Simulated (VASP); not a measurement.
Input:

```yaml
crystal:
  lattice:
    - [0.00000, 2.98864, 2.98864]
    - [2.98864, 0.00000, 2.98864]
    - [2.98864, 2.98864, 0.00000]
  atoms:
    - { symbol: Sr, position: [0.00000, 0.00000, 0.00000] }
    - { symbol: S, position: [0.50000, 0.50000, 0.50000] }
```

Level of theory: PBEsol GGA, VASP's PBE PAW potentials (set 64) (plane waves; VASP). Numerical set-up: 400 eV cut-off, 7×7×7 Γ-centred mesh, Gaussian smearing of 0.050 eV, potentials Sr_sv S.

Question: Predict the energy per atom (σ→0).

Answer: 
```
Quantity                        Value
---------------------  --------------
energy per atom (σ→0)  -5.293 eV/atom
```

The structure was generated: SrS was put into the rock salt type (Fm-3m), which need not be its known phase. It was relaxed first, which changed the volume by -22 %. The start is the result of an earlier pass.
